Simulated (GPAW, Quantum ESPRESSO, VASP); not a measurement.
# GaP (F-43m, 2 atoms in the cell) computed with different codes at matched settings

Self-consistent single point, at a second geometry (lattice scaled by 0.98). First geometry:

```xyz
2
Lattice="-2.7250 0.0000 2.7250 0.0000 2.7250 2.7250 -2.7250 2.7250 0.0000" Properties=species:S:1:pos:R:3 pbc="T T T"
Ga     0.0000     0.0000     0.0000
P     -1.3625     1.3625     1.3625
```

Shared settings, as Quantum ESPRESSO writes them: occupations = smearing; smearing = fermi-dirac; degauss = 0.000734986 Ry; K_POINTS = automatic 5 5 5 0 0 0. Potentials and cutoffs stand in the table.

```tsv
code	model	ΔF from the first geometry (meV/atom)	pressure (GPa)	gap on the mesh (eV)	cutoff
Quantum ESPRESSO	PBE, PseudoDojo stringent norm-conserving (PBE) pseudopotentials	40.9	8.70	1.490	115 Ry
GPAW	PBE, GPAW PAW datasets PBE (gpaw-data 1.0.1)	59.4	11.64	1.512	550 eV
VASP	PBE, VASP's PBE PAW potentials (set 64)	–	–	1.486	300 eV
```

A dash marks a value that a program does not give, or that is left out as unsure.

Gaps are read on the mesh.

The spread over the programs that give each value: ΔF from the first geometry within 18.5 meV/atom; pressure within 2.94 GPa; gap on the mesh within 0.026 eV. The potentials differ in their cores: GPAW's run treats 8 valence electrons per cell, with Ga 3d frozen in the core, and Quantum ESPRESSO's treats 26, with Ga 3d among them. The spreads in ΔF and pressure therefore don't compare the codes alone.

VASP's run is marked for a possible Pulay error in its stress at this cutoff; no cutoff test was made.

The starting cell has typed, rounded lattice constants, without a prior relaxation at this level. For this run, on top of that: lattice scaled by 0.98.

Left out of this page: unnamed code, ABINIT, CP2K, Elk, FLEUR and SIESTA (not drawn, or without a comparable value).
